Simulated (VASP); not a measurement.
# AgAu (P4/mmm) in VASP: further runs, part 2 of 2

VASP 6.6.1. Earlier steps stand in the parts before.

### Step 3. Single point, PBEsol+D4

This run uses another cell than the first one, of 16.42 Å³/atom.

File INCAR:

```
  PREC = Accurate
  ENCUT = 500
  EDIFF = 1E-6
  ISMEAR = -1
  SIGMA = 0.05
  LREAL = F
  LASPH = T
  NELM = 120
  ALGO = Normal
  ISIF = 2
  LWAVE = F
  LCHARG = F
  GGA = PS
  IVDW = 13
  NBANDS = 18
  GGA_COMPAT = F
```

File KPOINTS:

```
regular mesh
0
Gamma
  9 9 6
```

File POSCAR:

```
AgAu
1.0
    2.8308984607      0.0000000000      0.0000000000
    0.0000000000      2.8308984607      0.0000000000
    0.0000000000      0.0000000000      4.0974891037
Ag Au
1 1
Direct
    0.0000000000      0.0000000000      0.0000000000
    0.5000000000      0.5000000000      0.5000000000
```

Potentials or basis: VASP PAW PBE potentials, release 64 (Ag, Au).

Run with:

```console
cat potpaw_PBE.64/Ag/POTCAR potpaw_PBE.64/Au/POTCAR > POTCAR
mpirun -np 1 vasp_std > vasp.out
```

OUTCAR:

```text
PREC = Accurate
   ENCUT = 500
   EDIFF = 1E-6
   ISMEAR = -1
   LREAL = F
   LASPH = T
   NELM = 120
   ISIF = 2
   GGA = PS
   IVDW = 13

 ion  position               nearest neighbor table
   1  0.000  0.000  0.000-   2 2.86   2 2.86   2 2.86   2 2.86   2 2.86   2 2.86   2 2.86   2 2.86

   2  0.500  0.500  0.500-   1 2.86   1 2.86   1 2.86   1 2.86   1 2.86   1 2.86   1 2.86   1 2.86

  LATTYP: Found a simple tetragonal cell.
 ALAT       =     2.8308984607
 C/A-ratio  =     1.4474164865

[... 694 lines left out ...]

  DFT-D4 for vdW energy calculation

  Edisp (eV):   -0.76996

  FORCE on cell =-STRESS in cart. coord.  units (eV):
  Direction    XX          YY          ZZ          XY          YZ          ZX
  --------------------------------------------------------------------------------------
  -------------------------------------------------------------------------------------
  Total      -0.05804    -0.05804    -0.05950     0.00000     0.00000     0.00000
  in kB      -2.83190    -2.83190    -2.90332     0.00000     0.00000     0.00000
  external pressure =       -2.86 kB  Pullay stress =        0.00 kB

 VOLUME and BASIS-vectors are now :
 -----------------------------------------------------------------------------
  energy-cutoff  :      500.00
  volume of cell :       32.84
      direct lattice vectors                 reciprocal lattice vectors
     2.830898461  0.000000000  0.000000000     0.353244743  0.000000000  0.000000000
     0.000000000  2.830898461  0.000000000     0.000000000  0.353244743  0.000000000
     0.000000000  0.000000000  4.097489104     0.000000000  0.000000000  0.244051900

 POSITION                                       TOTAL-FORCE (eV/Angst)
 -----------------------------------------------------------------------------------
      0.00000      0.00000      0.00000         0.000000      0.000000      0.000000
      1.41545      1.41545      2.04874         0.000000      0.000000      0.000000
 -----------------------------------------------------------------------------------
    total drift:                                0.000000      0.000000     -0.000000

  FREE ENERGIE OF THE ION-ELECTRON SYSTEM (eV)
  ---------------------------------------------------
  free  energy   TOTEN  =        -8.1334825399 eV

  energy  without entropy=       -8.1288255752  energy(sigma->0) =       -8.13115406
```

OSZICAR:

```text
N       E                     dE             d eps       ncg     rms          rms(c)
DAV:   1     0.123441683441E+03    0.12344E+03   -0.11152E+04  2184   0.115E+03
DAV:   2    -0.575593166293E+01   -0.12920E+03   -0.12307E+03  2250   0.264E+02
DAV:   3    -0.806273651362E+01   -0.23068E+01   -0.22968E+01  2514   0.380E+01
DAV:   4    -0.807249874398E+01   -0.97622E-02   -0.97612E-02  2380   0.251E+00
DAV:   5    -0.807258916714E+01   -0.90423E-04   -0.90423E-04  2474   0.251E-01    0.114E+01
DAV:   6    -0.740674681078E+01    0.66584E+00   -0.13895E+00  2230   0.116E+01    0.690E+00
DAV:   7    -0.737051664812E+01    0.36230E-01   -0.58457E-02  2428   0.241E+00    0.340E+00
DAV:   8    -0.736356769832E+01    0.69489E-02   -0.47641E-03  2290   0.648E-01    0.282E-01
DAV:   9    -0.736351547621E+01    0.52222E-04   -0.16059E-04  2368   0.195E-01    0.705E-02
DAV:  10    -0.736352078419E+01   -0.53080E-05   -0.19532E-05  2324   0.332E-02    0.376E-02
DAV:  11    -0.736352208642E+01   -0.13022E-05   -0.10319E-06  2080   0.825E-03    0.556E-03
DAV:  12    -0.736352203915E+01    0.47274E-07   -0.14044E-07  1134   0.307E-03
   1 F= -.81334825E+01 E0= -.81311541E+01  d E =-.465696E-02
```

Run time: 15 s. Hardware: 1 thread of Intel Xeon 8481C, shared host; peak memory 0.17 GiB.

What came out:

```
Free energy                : -8.1335 eV
Pressure                   : -0.3 GPa
Band gap on the k mesh     : zero (bands 11 and 12 overlap by 6.28 eV)
Dispersion energy per atom : -0.385 eV
```

Caveat: the PAW data sets were made with another functional, which shifts forces and pressure a little; spin-orbit coupling is left out, which moves the levels of the heavy elements.

### Step 4. Relaxation of cell and atoms, RPBE+D3(BJ)

File INCAR:

```
  PREC = Accurate
  ENCUT = 500
  EDIFF = 1E-7
  ISMEAR = -1
  SIGMA = 0.05
  LREAL = False
  LASPH = True
  NELM = 120
  ALGO = Normal
  ISIF = 3
  LWAVE = False
  LCHARG = False
  GGA = RP
  IVDW = 12
  IBRION = 2
  NSW = 60
  EDIFFG = -0.01
  GGA_COMPAT = False
  NELMIN = 4
```

KPOINTS is that of step 3.

File POSCAR:

```
AgAu
1.0
    3.0573803200      0.0000000000      0.0000000000
    0.0000000000      3.0573803200      0.0000000000
    0.0000000000      0.0000000000      4.2952929800
Ag Au
1 1
Direct
    0.0000000000      0.0000000000      0.0000000000
    0.5000000000      0.5000000000      0.5000000000
```

Run with:

```console
cat potpaw_PBE.64/Ag/POTCAR potpaw_PBE.64/Au/POTCAR > POTCAR
mpirun -np 1 vasp_std > vasp.out
```

Wall time 2.7 min (1 thread of Intel Xeon 8481C, shared host); peak memory 0.2 GiB.

The run converged. Its results:

- Free energy: -11.8585 eV
- Relaxed volume: 14.57 Å³/atom
- Relaxed cell: a = 2.727 Å, b = 2.727 Å, c = 3.917 Å, α = 90.00°, β = 90.00°, γ = 90.00°
- Space group after relaxing (to 0.1 Å): P4/mmm (No. 123)
- Pressure after relaxing: 0.0 GPa
- Band gap on the k mesh: zero (bands 11 and 12 overlap by 7.02 eV)
- Dispersion energy per atom: -3.873 eV

Final structure:
```
Ag Au
1.0
     2.72748    0.00000    0.00000
     0.00000    2.72748    0.00000
     0.00000    0.00000    3.91685
Ag Au
1 1
Direct
  0.00000 0.00000 0.00000
  0.50000 0.50000 0.50000
```

Levels at points of the mesh, in eV from the Fermi level:
```tsv
k point	band 7	band 8	band 9	band 10	band 11	band 12	band 13	band 14	band 15
(0.00, 0.00, 0.00)	-4.07	-4.01	-2.54	-2.30	-2.30	0.78	7.51	11.12	11.12
(0.00, 0.00, 0.50)	-4.49	-4.49	-3.94	-3.94	-3.75	-2.85	15.54	15.63	15.63
```

Caveat: the volume moved by over 15 % at a fixed basis, so the end points are rough; the dispersion term is far too large for a dense solid, which distorts pressure and volume; the PAW data sets were made with another functional, which shifts forces and pressure a little; spin-orbit coupling is left out, which moves the levels of the heavy elements.

### Step 5. Single point, RPBE+D4

This run uses another cell than the first one, of 16.96 Å³/atom.

File INCAR:

```
SYSTEM = AgAu
PREC = Accurate
ENCUT = 500
EDIFF = 1E-6
ISMEAR = -1
SIGMA = 0.05
LREAL = .False.
LASPH = .True.
NELM = 120
ALGO = Normal
ISIF = 2
LWAVE = .False.
LCHARG = .False.
GGA = RP
IVDW = 13
NBANDS = 18
GGA_COMPAT = .False.
```

File KPOINTS:

```
Automatic mesh
0
Gamma
  9 9 6
  0 0 0
```

File POSCAR:

```
AgAu
1.0
    2.8646041041      0.0000000000      0.0000000000
    0.0000000000      2.8646041041      0.0000000000
    0.0000000000      0.0000000000      4.1336667465
Ag Au
1 1
Direct
    0.0000000000      0.0000000000      0.0000000000
    0.5000000000      0.5000000000      0.5000000000
```

Run with:

```console
cat potpaw_PBE.64/Ag/POTCAR potpaw_PBE.64/Au/POTCAR > POTCAR
mpirun -np 1 vasp_std > vasp.out
```

Wall time 12 s (1 thread of Intel Xeon 8481C, shared host); peak memory 0.17 GiB.

The run converged. Its results:

```
Free energy                : -7.3668 eV
Pressure                   : -0.2 GPa
Band gap on the k mesh     : zero (bands 11 and 12 overlap by 6.23 eV)
Dispersion energy per atom : -1.243 eV
```

Levels at points of the mesh, in eV from the Fermi level:
| k point | band 7 | band 8 | band 9 | band 10 | band 11 | band 12 | band 13 | band 14 | band 15 | band 16 |
| --- | --- | --- | --- | --- | --- | --- | --- | --- | --- | --- |
| (0.00, 0.00, 0.00) | -3.65 | -3.61 | -2.41 | -2.26 | -2.26 | 1.08 | 6.14 | 10.61 | 10.61 | 15.21 |
| (0.00, 0.00, 0.50) | -3.97 | -3.97 | -3.44 | -3.44 | -3.44 | -2.61 | 14.45 | 14.45 | 14.76 | 15.30 |

Caveat: the dispersion term is far too large for a dense solid, which distorts pressure and volume; the PAW data sets were made with another functional, which shifts forces and pressure a little; spin-orbit coupling is left out, which moves the levels of the heavy elements.

### Step 6. The runs side by side

| task | level | cell | gap on the mesh (eV) | pressure (GPa) | relaxed volume (Å³/atom) |
| --- | --- | --- | --- | --- | --- |
| relaxation of cell and atoms | PBEsol+D4 | relaxed from a = 3.057, b = 3.057, c = 4.295 Å, 2 atoms | none | 0.0 | 16.39 |
| single point | PBEsol+D4 | a = 2.831, b = 2.831, c = 4.097 Å, 2 atoms | none | -0.3 | - |
| relaxation of cell and atoms | RPBE+D3(BJ) | relaxed from a = 3.057, b = 3.057, c = 4.295 Å, 2 atoms | none | 0.0 | 14.57 |
| single point | RPBE+D4 | a = 2.865, b = 2.865, c = 4.134 Å, 2 atoms | none | -0.2 | - |

Alike in all rows: potentials or basis VASP PAW PBE potentials, release 64 (Ag, Au); no spin polarisation; k mesh 9 × 9 × 6; cutoff (eV) 500; smearing fermi-dirac 0.05 eV.

Caveats: the PAW data sets were made with another functional, which shifts forces and pressure a little; spin-orbit coupling is left out, which moves the levels of the heavy elements; the volume moved by over 15 % at a fixed basis, so the end points are rough (at least some runs); the dispersion term is far too large for a dense solid, which distorts pressure and volume (at least some runs).

Absolute energies hang on the potentials; compare differences alone.
